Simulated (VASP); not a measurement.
Here is the system:

```xyz
1
Lattice="-0.0050 2.0177 2.0177 2.0177 -0.0050 2.0177 2.0127 2.0127 0.0000" Properties=species:S:1:pos:R:3 pbc="T T T"
Al     0.0000     0.0000     0.0000
```

Level of theory: PBE GGA, VASP's PBE PAW potentials (set 64) (plane waves; VASP). Run with 480 eV cut-off, 14×14×14 Γ-centred mesh, first-order Methfessel-Paxton smearing of 0.10 eV, potentials Al.

Q: Predict the energy per atom (σ→0), band gap (on the k-mesh) with the smallest direct gap where there is one.

A: 
| Property | Result |
|---|---|
| band gap (on the k-mesh) | none (metal, semimetal or under 0.01 eV) |
| energy per atom (σ→0) | -3.738 eV/atom |

The compound is Al in the fcc structure. This cell was strained or had an atom moved on purpose.
